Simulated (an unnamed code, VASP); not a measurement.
**CdSe: VASP beside the unnamed code**

One calculation is typed for both programs; each brings its own data sets. How far apart do they land? The cell is taken from a series of runs on this material, whose earlier steps may have relaxed, scaled, displaced or heated it; both programs get it as it stands.

Main program and level: unnamed code; plane waves, with VASP 6.6.1 beside it; PBEsol.

### 1. The structure

The cell holds 2 atoms: 1 Cd and 1 Se. Cell: a = 4.318 Å, b = 4.351 Å, c = 24.400 Å, α = 90.0°, β = 90.0°, γ = 119.8°. Vacuum lies along c.

Coordinates:

```xyz
2
Lattice="4.3178 0.0000 0.0000 -2.1589 3.7771 0.0000 0.0000 0.0000 24.4000" Properties=species:S:1:pos:R:3
Cd    0.0000    2.5240   10.1701
Se    2.1589    1.2531    9.8299
```

### 2. VASP: zone-centre phonons, PBEsol, pair 1

Second derivatives magnify differences that forces hide, and they need a tight electronic threshold.

Lines of VASP's logs that name or quote its potential files are left out.

File INCAR:

```
SYSTEM = CdSe
PREC = Accurate
ENCUT = 500
EDIFF = 1E-08
NELM = 120
ISMEAR = 0
SIGMA = 0.01
LREAL = .FALSE.
ALGO = Normal
GGA = PS
NBANDS = 15
LORBIT = 11
LWAVE = .FALSE.
LCHARG = .FALSE.
ISIF = 2
IBRION = 8
LASPH = .TRUE.
GGA_COMPAT = .FALSE.
EFERMI = MIDGAP
NELMDL = -8
KPAR = 2
```

File POSCAR:

```
CdSe
1.0
    4.3178422419      0.0000000000      0.0000000000
   -2.1589211210      3.7771323950      0.0000000000
    0.0000000000      0.0000000000     24.4000000000
Cd Se
1 1
Direct
    0.3341137096      0.6682274193      0.4168068193
    0.6658862903      0.3317725807      0.4028653119
```

File KPOINTS:

```
Automatic mesh
0
Gamma
9 9 1
0 0 0
```

Potentials, in the order of the species: Cd and Se (PBE family, release 64).

Command:

```bash
$ mpirun -np 2 vasp_std
```

Numbers of over 12 decimals in the logs are rounded to 6 here.

Log:

```text
[banner, memory and clock lines left out]
running    2 mpi-ranks, on    1 nodes
 distrk:  each k-point on    1 cores,    2 groups
 distr:  one band on    1 cores,    1 groups

 POSCAR found type information on POSCAR CdSe
 POSCAR found :  2 types and       2 ions
|                                                                             |
|               ----> ADVICE to this user running VASP <----                  |
|                                                                             |
|     You enforced a specific xc type in the INCAR file but a different       |
|     [... a line on the potential file left out ...]
|     I HOPE YOU KNOW WHAT YOU ARE DOING!                                     |
|                                                                             |

 LDA part: xc-table for (Slater+PW92), standard interpolation
 POSCAR, INCAR and KPOINTS ok, starting setup
 FFT: planning ... GRIDC
 FFT: planning ... GRID_SOFT
 FFT: planning ... GRID
 WAVECAR not read
 entering main loop
       N       E                     dE             d eps       ncg     rms          rms(c)
DAV:   1     0.144461763174E+03    0.14446E+03   -0.50398E+03   750   0.769E+02
DAV:   2     0.811861840448E+01   -0.13634E+03   -0.12640E+03  1069   0.181E+02
DAV:   3    -0.584269712935E+01   -0.13961E+02   -0.13881E+02   807   0.761E+01
DAV:   4    -0.609834228835E+01   -0.25565E+00   -0.25526E+00   974   0.104E+01
DAV:   5    -0.610074807308E+01   -0.24058E-02   -0.24057E-02   869   0.862E-01
DAV:   6    -0.610078839393E+01   -0.40321E-04   -0.40314E-04   995   0.113E-01
DAV:   7    -0.610078934280E+01   -0.94888E-06   -0.94879E-06   904   0.153E-02
DAV:   8    -0.610078937107E+01   -0.28270E-07   -0.28141E-07  1003   0.249E-03    0.624E+00
DAV:   9    -0.556873054151E+01    0.53206E+00   -0.10827E+00   977   0.117E+01    0.475E+00
DAV:  10    -0.553467790256E+01    0.34053E-01   -0.37052E-01   946   0.371E+00    0.156E+00
DAV:  11    -0.553150858960E+01    0.31693E-02   -0.46297E-02   911   0.252E+00    0.307E-01
DAV:  12    -0.553160278112E+01   -0.94192E-04   -0.43362E-03  1009   0.799E-01    0.934E-02
DAV:  13    -0.553181756057E+01   -0.21478E-03   -0.39550E-04   932   0.185E-01    0.490E-02
DAV:  14    -0.553197655734E+01   -0.15900E-03   -0.33885E-04   932   0.117E-01    0.171E-02
[...]
DAV:  22    -0.553230323358E+01   -0.55488E-05   -0.12754E-07   897   0.942E-04    0.495E-04
DAV:  23    -0.553230525546E+01   -0.20219E-05   -0.55803E-08   804   0.694E-04    0.422E-04
DAV:  24    -0.553230592304E+01   -0.66757E-06   -0.13157E-08   739   0.329E-04    0.195E-04
DAV:  25    -0.553230626510E+01   -0.34206E-06   -0.37292E-09   802   0.220E-04    0.542E-05
DAV:  26    -0.553230643707E+01   -0.17198E-06   -0.22087E-09   711   0.138E-04    0.264E-05
DAV:  27    -0.553230647487E+01   -0.37794E-07    0.10861E-09   732   0.455E-05    0.183E-05
DAV:  28    -0.553230648930E+01   -0.14433E-07    0.12104E-09   676   0.422E-05    0.113E-05
DAV:  29    -0.553230649233E+01   -0.30257E-08    0.13210E-09   655   0.273E-05
   1 F= -.55323065E+01 E0= -.55323065E+01  d E =0.000000E+00
 Linear response reoptimize wavefunctions to high precision
DAV:   1    -0.553230649377E+01   -0.14431E-08    0.13523E-09   711   0.868E-06
DAV:   2    -0.553230649378E+01   -0.13642E-10    0.13534E-09   739   0.233E-06
DAV:   3    -0.553230649382E+01   -0.40018E-10    0.13563E-09   760   0.814E-07
 Linear response DOF=           6
 Linear response progress:
  Degree of freedom:   1/  6
       N       E                     dE             d eps       ncg     rms          rms(c)
RMM:   1    -0.431158519697E+00   -0.43116E+00   -0.22787E-01  2218   0.337E+00
RMM:   2    -0.430362165188E+00    0.79635E-03   -0.26749E-03  1987   0.384E-01    0.132E-01
RMM:   3    -0.430080182079E+00    0.28198E-03   -0.53028E-05  1897   0.509E-02    0.775E-02
RMM:   4    -0.429755918444E+00    0.32426E-03   -0.27101E-05  1904   0.369E-02    0.592E-03
RMM:   5    -0.429759960433E+00   -0.40420E-05   -0.11364E-06  2224   0.699E-03    0.231E-03
RMM:   6    -0.429786419772E+00   -0.26459E-04   -0.51843E-07  2261   0.322E-03    0.483E-04
RMM:   7    -0.429785242299E+00    0.11775E-05   -0.32629E-08  2192   0.865E-04    0.207E-04
RMM:   8    -0.429785940402E+00   -0.69810E-06   -0.27585E-08  2237   0.576E-04    0.901E-05
RMM:   9    -0.429785601516E+00    0.33889E-06   -0.90934E-09  2244   0.195E-04    0.337E-05
RMM:  10    -0.429785551601E+00    0.49916E-07   -0.59232E-09  2306   0.701E-05    0.634E-06
RMM:  11    -0.429785547052E+00    0.45481E-08   -0.27494E-08  2282   0.223E-05    0.134E-06
 first order change of Fermi-energy  -0.10363E-03
 force on displaced ion       1 direction 1 :  -8.131   0.000  -0.000
 Linear response progress:
  Degree of freedom:   2/  6
       N       E                     dE             d eps       ncg     rms          rms(c)
RMM:   1    -0.431371935213E+00   -0.43137E+00   -0.22880E-01  1363   0.337E+00
RMM:   2    -0.430437664028E+00    0.93427E-03   -0.26880E-03  1204   0.382E-01    0.132E-01
RMM:   3    -0.430159114071E+00    0.27855E-03   -0.56039E-05  1151   0.516E-02    0.775E-02
RMM:   4    -0.429839332123E+00    0.31978E-03   -0.28147E-05  1162   0.367E-02    0.625E-03
RMM:   5    -0.429841769949E+00   -0.24378E-05   -0.12461E-06  1340   0.694E-03    0.236E-03
[...]
Linear response progress:
  Degree of freedom:   3/  6
       N       E                     dE             d eps       ncg     rms          rms(c)
RMM:   1    -0.446436698574E+00   -0.44644E+00   -0.23206E-01  1368   0.333E+00
RMM:   2    -0.447231981976E+00   -0.79528E-03   -0.24361E-03  1230   0.361E-01    0.614E-02
RMM:   3    -0.446869683209E+00    0.36230E-03   -0.52109E-05  1354   0.484E-02    0.388E-02
RMM:   4    -0.446437798907E+00    0.43188E-03   -0.42520E-05  1360   0.344E-02    0.660E-03
RMM:   5    -0.446421275718E+00    0.16523E-04   -0.10820E-06  1401   0.718E-03    0.289E-03
RMM:   6    -0.446445601128E+00   -0.24325E-04   -0.74155E-07  1409   0.435E-03    0.120E-03
RMM:   7    -0.446451776048E+00   -0.61749E-05   -0.46982E-07  1389   0.297E-03    0.617E-04
RMM:   8    -0.446464493033E+00   -0.12717E-04   -0.22294E-07  1406   0.160E-03    0.366E-04
RMM:   9    -0.446468289801E+00   -0.37968E-05   -0.15139E-07  1428   0.959E-04    0.213E-04
RMM:  10    -0.446469890909E+00   -0.16011E-05   -0.15926E-07  1492   0.911E-04    0.113E-04
RMM:  11    -0.446470250052E+00   -0.35914E-06   -0.72553E-08  1497   0.506E-04    0.547E-05
RMM:  12    -0.446470096747E+00    0.15331E-06   -0.10015E-08  1498   0.188E-04    0.272E-05
RMM:  13    -0.446470032578E+00    0.64169E-07   -0.56675E-09  1522   0.137E-04    0.162E-05
RMM:  14    -0.446469974898E+00    0.57680E-07   -0.18416E-09  1499   0.831E-05    0.841E-06
RMM:  15    -0.446470008539E+00   -0.33641E-07   -0.45531E-10  1497   0.377E-05    0.544E-06
RMM:  16    -0.446470021779E+00   -0.13240E-07   -0.18241E-10  1527   0.341E-05    0.277E-06
RMM:  17    -0.446470026442E+00   -0.46630E-08   -0.30294E-11  1477   0.223E-05    0.169E-06
 first order change of Fermi-energy   0.64222E+00
 force on displaced ion       1 direction 3 :   0.000  -0.008  -0.512
 Linear response progress:
  Degree of freedom:   4/  6
       N       E                     dE             d eps       ncg     rms          rms(c)
RMM:   1    -0.823078392570E-01   -0.82308E-01    0.12004E-01  3082   0.142E+00
RMM:   2    -0.832047378693E-01   -0.89690E-03   -0.20289E-03  2107   0.298E-01    0.156E-01
RMM:   3    -0.833740741881E-01   -0.16934E-03   -0.16988E-04  1957   0.724E-02    0.844E-02
RMM:   4    -0.836643597843E-01   -0.29029E-03   -0.10034E-04  2179   0.535E-02    0.108E-02
RMM:   5    -0.836747645417E-01   -0.10405E-04   -0.26480E-06  2228   0.114E-02    0.412E-03
RMM:   6    -0.836697239407E-01    0.50406E-05    0.52154E-07  2302   0.207E-03    0.223E-03
RMM:   7    -0.836735641391E-01   -0.38402E-05    0.66680E-07  2177   0.148E-03    0.341E-04
RMM:   8    -0.836746889519E-01   -0.11248E-05    0.17402E-07  2152   0.437E-04    0.101E-04
RMM:   9    -0.836749547089E-01   -0.26576E-06   -0.13134E-08  2196   0.217E-04    0.217E-05
RMM:  10    -0.836751032499E-01   -0.14854E-06    0.16871E-08  2275   0.414E-05    0.184E-05
RMM:  11    -0.836752148907E-01   -0.11164E-06    0.11555E-08  2140   0.283E-05    0.492E-06
RMM:  12    -0.836751967445E-01    0.18146E-07    0.80208E-10  2184   0.736E-06    0.137E-06
RMM:  13    -0.836751962700E-01    0.47448E-09   -0.24578E-09  2009   0.431E-06    0.411E-07
 first order change of Fermi-energy   0.14345E-03
 force on displaced ion       2 direction 1 :  -8.174  -0.003  -0.001
 Linear response progress:
  Degree of freedom:   5/  6
       N       E                     dE             d eps       ncg     rms          rms(c)
RMM:   1    -0.824672120792E-01   -0.82467E-01    0.12081E-01  1830   0.143E+00
RMM:   2    -0.833420762702E-01   -0.87486E-03   -0.19688E-03  1278   0.303E-01    0.156E-01
RMM:   3    -0.835153731843E-01   -0.17330E-03   -0.17102E-04  1196   0.746E-02    0.844E-02
RMM:   4    -0.838070019676E-01   -0.29163E-03   -0.10692E-04  1333   0.547E-02    0.110E-02
RMM:   5    -0.838164113332E-01   -0.94094E-05   -0.46716E-06  1349   0.119E-02    0.422E-03
RMM:   6    -0.838111847973E-01    0.52265E-05   -0.25538E-07  1375   0.206E-03    0.233E-03
RMM:   7    -0.838150848330E-01   -0.39000E-05   -0.49720E-07  1316   0.150E-03    0.378E-04
RMM:   8    -0.838162014097E-01   -0.11166E-05   -0.14218E-07  1310   0.452E-04    0.101E-04
RMM:   9    -0.838163946536E-01   -0.19324E-06   -0.26714E-08  1329   0.228E-04    0.245E-05
RMM:  10    -0.838165595737E-01   -0.16492E-06   -0.77154E-09  1355   0.447E-05    0.196E-05
RMM:  11    -0.838166857970E-01   -0.12622E-06   -0.31600E-09  1286   0.304E-05    0.582E-06
RMM:  12    -0.838166664013E-01    0.19396E-07    0.77095E-11  1304   0.762E-06    0.155E-06
RMM:  13    -0.838166657114E-01    0.68987E-09   -0.13955E-09  1249   0.452E-06    0.512E-07
 first order change of Fermi-energy  -0.76512E+00
 force on displaced ion       2 direction 2 :   0.000  -8.262  -0.012
 Linear response progress:
  Degree of freedom:   6/  6
       N       E                     dE             d eps       ncg     rms          rms(c)
RMM:   1    -0.108062116572E+00   -0.10806E+00    0.73621E-02  1706   0.123E+00
RMM:   2    -0.106837365644E+00    0.12248E-02   -0.16224E-03  1183   0.244E-01    0.642E-02
RMM:   3    -0.106882083879E+00   -0.44718E-04   -0.89130E-05  1380   0.565E-02    0.405E-02
RMM:   4    -0.106973335547E+00   -0.91252E-04   -0.55804E-05  1418   0.353E-02    0.129E-02
RMM:   5    -0.106967475222E+00    0.58603E-05   -0.20765E-06  1401   0.980E-03    0.345E-03
RMM:   6    -0.106959677255E+00    0.77980E-05   -0.16260E-07  1443   0.227E-03    0.126E-03
RMM:   7    -0.106955752677E+00    0.39246E-05   -0.19805E-07  1431   0.163E-03    0.580E-04
RMM:   8    -0.106948561883E+00    0.71908E-05   -0.19756E-07  1420   0.143E-03    0.388E-04
RMM:   9    -0.106945673871E+00    0.28880E-05   -0.12642E-07  1434   0.933E-04    0.154E-04
RMM:  10    -0.106945242654E+00    0.43122E-06   -0.59536E-08  1451   0.492E-04    0.993E-05
RMM:  11    -0.106945323740E+00   -0.81086E-07   -0.48832E-08  1476   0.405E-04    0.494E-05
RMM:  12    -0.106945232768E+00    0.90972E-07   -0.10868E-08  1486   0.182E-04    0.267E-05
RMM:  13    -0.106945121174E+00    0.11159E-06   -0.92790E-09  1509   0.136E-04    0.127E-05
RMM:  14    -0.106945170605E+00   -0.49431E-07   -0.63809E-09  1469   0.296E-05    0.727E-06
RMM:  15    -0.106945223476E+00   -0.52871E-07   -0.15927E-08  1526   0.497E-05    0.429E-06
RMM:  16    -0.106945223855E+00   -0.37885E-09   -0.35026E-08  1379   0.152E-05    0.285E-06
 first order change of Fermi-energy  -0.64166E+00
 force on displaced ion       2 direction 3 :   0.000  -0.008  -0.562
 Linear response finished
```

OUTCAR, selected parts (step 2):

```text
ion  position               nearest neighbor table
   1  0.334  0.668  0.417-   2 2.53   2 2.53   2 2.53
   2  0.666  0.332  0.403-   1 2.53   1 2.53   1 2.53

  LATTYP: Found a base centered orthorhombic cell.
 ALAT       =     4.3178422419
 B/A-ratio  =     1.7495462703
 C/A-ratio  =     5.6509707009

 Subroutine GETGRP returns: Found  2 space group operations
 (whereof  2 operations were pure point group operations)

The static configuration has the point symmetry C_1h.

 Found     25 irreducible k-points:

   k-points           NKPTS =     25   k-points in BZ     NKDIM =     25   number of bands    NBANDS=     15

   dimension x,y,z NGX =    32 NGY =   32 NGZ =  180
   dimension x,y,z NGXF=    64 NGYF=   64 NGZF=  360

   ENCUT  =  500.0 eV  36.75 Ry    6.06 a.u.   7.87  7.93 44.49*2*pi/ulx,y,z

   NELECT =      18.0000    total number of electrons

 k-points in reciprocal lattice and weights: Automatic mesh
   0.00000000  0.00000000  0.00000000       0.012
   0.11111111 -0.00000000  0.00000000       0.049
   0.22222222 -0.00000000  0.00000000       0.049
   0.33333333 -0.00000000  0.00000000       0.049
   0.44444444 -0.00000000  0.00000000       0.049
   0.00000000  0.11111111  0.00000000       0.025
   0.11111111  0.11111111  0.00000000       0.049
   0.22222222  0.11111111  0.00000000       0.049
   0.33333333  0.11111111  0.00000000       0.049
[...]
0.00000000  0.44444444  0.00000000       0.025
   0.11111111  0.44444444  0.00000000       0.025

 average (electrostatic) potential at core
       1 -45.4239       2 -61.5715

  Total        0.5153213      0.3559657      0.0041683     -0.0000000      0.0003402     -0.0000000
  in kB        2.0747694      1.4331774      0.0167822     -0.0000000      0.0013695     -0.0000000
  external PRESSURE =       1.1749097 kB  Pullay stress =       0.0000000 kB

  energy-cutoff  :      500.00
  volume of cell :      397.94
      direct lattice vectors                 reciprocal lattice vectors
     4.317842242  0.000000000  0.000000000     0.231597160  0.132375556  0.000000000
    -2.158921121  3.777132395  0.000000000     0.000000000  0.264751112  0.000000000
     0.000000000  0.000000000 24.400000000     0.000000000  0.000000000  0.040983607

 POSITION                                       TOTAL-FORCE (eV/Angst)
 -----------------------------------------------------------------------------------
     -0.00000      2.52398     10.17009        -0.000000      0.000943      0.024175
      2.15892      1.25315      9.82991         0.000000     -0.000943     -0.024175
 -----------------------------------------------------------------------------------
    total drift:                                0.000001     -0.000006      0.000295

 Eigenvectors and eigenvalues of the dynamical matrix
 ----------------------------------------------------

   1 f  =    6.597276 THz    41.451907 2PiTHz  220.061435 cm-1    27.284128 meV
             X         Y         Z           dx          dy          dz
     -0.000000  2.523983 10.170086     0.000000   -0.642190   -0.000755
      2.158921  1.253149  9.829914    -0.000000    0.766545    0.000909

   2 f  =    6.555879 THz    41.191802 2PiTHz  218.680583 cm-1    27.112925 meV
             X         Y         Z           dx          dy          dz
     -0.000000  2.523983 10.170086    -0.641356   -0.000000   -0.000000
      2.158921  1.253149  9.829914     0.767244    0.000000    0.000000

   3 f  =    1.689493 THz    10.615398 2PiTHz   56.355422 cm-1     6.987179 meV
             X         Y         Z           dx          dy          dz
     -0.000000  2.523983 10.170086     0.000000   -0.001751    0.624807
      2.158921  1.253149  9.829914     0.000000    0.000074   -0.780777

   4 f/i=    0.001292 THz     0.008118 2PiTHz    0.043095 cm-1     0.005343 meV
             X         Y         Z           dx          dy          dz
     -0.000000  2.523983 10.170086     0.000000   -0.765293    0.043786
      2.158921  1.253149  9.829914     0.000000   -0.641142    0.036695

   5 f/i=    0.008423 THz     0.052926 2PiTHz    0.280977 cm-1     0.034837 meV
             X         Y         Z           dx          dy          dz
     -0.000000  2.523983 10.170086     0.767244    0.000000   -0.000000
      2.158921  1.253149  9.829914     0.641356    0.000000   -0.000000

   6 f/i=    0.038357 THz     0.241006 2PiTHz    1.279463 cm-1     0.158633 meV
             X         Y         Z           dx          dy          dz
     -0.000000  2.523983 10.170086    -0.000000    0.043767    0.779550
      2.158921  1.253149  9.829914    -0.000000    0.036695    0.623731

 ELASTIC MODULI CONTR FROM IONIC RELAXATION (kBar)
 Direction    XX          YY          ZZ          XY          YZ          ZX
 --------------------------------------------------------------------------------
 XX        -102.5494     -9.8481     -2.9350      0.0000    -12.4995      0.0000
 YY          -9.8481    -98.3877     -3.5373      0.0000     12.0869     -0.0000
 ZZ          -2.9350     -3.5373     -0.1928      0.0000      0.0862     -0.0000
 XY           0.0000      0.0000      0.0000    -44.7613     -0.0000    -13.7707
 YZ         -12.4995     12.0869      0.0862     -0.0000     -3.3354      0.0000
 ZX           0.0000     -0.0000     -0.0000    -13.7707      0.0000     -4.2365
 --------------------------------------------------------------------------------
```

(Part 1 of 3 ends here.)

[Lines on the potential files, build, host, timing and source positions are cut from VASP's logs without a mark.]

[Logs are printed without paths, hosts, clocks, repeated set-up lines and the standing remarks that a program may print on its own settings, such as how far it seeks lower states.]

[Hosts, paths, dates, database ids (printed as entryN), source tags and the programs' standing remarks are cut or masked in the printed files.]

[VASP runs that did not converge can be left out without a line of their own.]
